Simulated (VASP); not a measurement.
Level of theory: PBE GGA, VASP's PBE PAW potentials (set 64) (plane waves; VASP).

VASP input:

**POSCAR**
```
Mo16
1.0
  6.3028336772   0.0000000000   0.0000000000
  3.1514168386   4.4567767125   0.0000000000
  0.0000000000   0.0000000000  20.6914616290
Mo
16
Cartesian
  0.0000000000   2.2283883562   7.0031493371
  3.1514168386   2.2283883562   7.0031493371
  1.5757084193   4.4567767125   7.0031493371
  4.7271252579   4.4567767125   7.0031493371
  0.0000000000   0.0000000000   9.2315369887
  3.1514168386   0.0000000000   9.2315369887
  1.5757084193   2.2283883562   9.2315369887
  4.7271252579   2.2283883562   9.2315369887
  0.0000000000   2.2283883562  11.4599246403
  3.1514168386   2.2283883562  11.4599246403
  1.5757084193   4.4567767125  11.4599246403
  4.7271252579   4.4567767125  11.4599246403
  0.0000000000   0.0000000000  13.6883122919
  3.1514168386   0.0000000000  13.6883122919
  1.5757084193   2.2283883562  13.6883122919
  4.7271252579   2.2283883562  13.6883122919
```

**INCAR**
```
ALGO = Normal
DIPOL = 0.5 0.5 0.5
EDIFF = 1E-5
EDIFFG = -0.03
ENCUT = 400
GGA = PE
IBRION = 2
IDIPOL = 3
ISIF = 2
ISMEAR = 1
LASPH = .TRUE.
LCHARG = .FALSE.
LDIPOL = .TRUE.
LMAXMIX = 4
LREAL = .FALSE.
LWAVE = .TRUE.
NELM = 100
NELMIN = 4
NSW = 50
PREC = Normal
SIGMA = 0.1
SYSTEM = Mo16
```

File KPOINTS:
```
K-points
0
gamma
 5 6 1
```

POTCAR, in this order: Mo (PBE.64 set). Program: vasp_std.

### Question
Estimate the energy per atom (σ→0), band gap (on the k-mesh).

### Answer

```
Item                                                         Value
------------------------  ----------------------------------------
energy per atom (σ→0)                       -996.6 kJ/mol of atoms
band gap (on the k-mesh)  none (metal, semimetal or under 0.01 eV)
```

### OSZICAR
```
...
DAV:   1    -0.165270917819E+03   -0.32193E-02   -0.33795E+00  1824   0.652E+00    0.352E-01
DAV:   2    -0.165271598295E+03   -0.68048E-03   -0.26405E-02  2824   0.727E-01    0.292E-01
DAV:   3    -0.165270950738E+03    0.64756E-03   -0.14329E-02  2916   0.405E-01    0.201E-01
DAV:   4    -0.165270902540E+03    0.48198E-04   -0.11075E-02  2839   0.331E-01    0.127E-01
DAV:   5    -0.165270402321E+03    0.50022E-03   -0.24848E-03  2899   0.177E-01    0.372E-02
DAV:   6    -0.165270394495E+03    0.78266E-05   -0.55137E-04  2966   0.709E-02    0.320E-02
DAV:   7    -0.165270388288E+03    0.62061E-05   -0.39628E-05  1755   0.236E-02
   6 F= -.16527039E+03 E0= -.16527223E+03  d E =-.534944E-01
```

The cell is a thin slab with vacuum, built from Mo (bcc): (110) face.
